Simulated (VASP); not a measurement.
KTaO$_{3}$ (cubic perovskite): the PBEsol highest Γ mode (no LO-TO splitting) against the volume, with the cell scaled uniformly; the unscaled starting cell (a = 3.99 Å) is at 12.704 Å³/atom. VASP (PAW), 520 eV cut-off, 7×7×7 Γ-centred mesh, Gaussian smearing of 0.010 eV, potentials K_sv Ta_pv O.   Fit ln ω as a straight line in ln V.

```json
[
 {"V (Å³/atom)": "11.18", "ln(ω/cm⁻¹)": "6.6117"},
 {"V (Å³/atom)": "11.561", "ln(ω/cm⁻¹)": "6.5305"},
 {"V (Å³/atom)": "11.942", "ln(ω/cm⁻¹)": "6.4447"},
 {"V (Å³/atom)": "12.323", "ln(ω/cm⁻¹)": "6.3592"},
 {"V (Å³/atom)": "12.704", "ln(ω/cm⁻¹)": "6.2779"},
 {"V (Å³/atom)": "13.085", "ln(ω/cm⁻¹)": "6.2031"}
]
```

Fit the rows as the text says and predict the value at 13.466.

The slope is -2.62, a mode Grüneisen parameter of 2.62. The line misses the rows by up to 0.0034 and gives 6.1274 at 13.466. The run gave 6.1391, +0.0117 from the line, so the form doesn't hold that far.

Left out are failed runs and those whose mesh is unfit for this quantity.

The compound is KTaO3 in the cubic perovskite structure. The cell was not relaxed at this level.
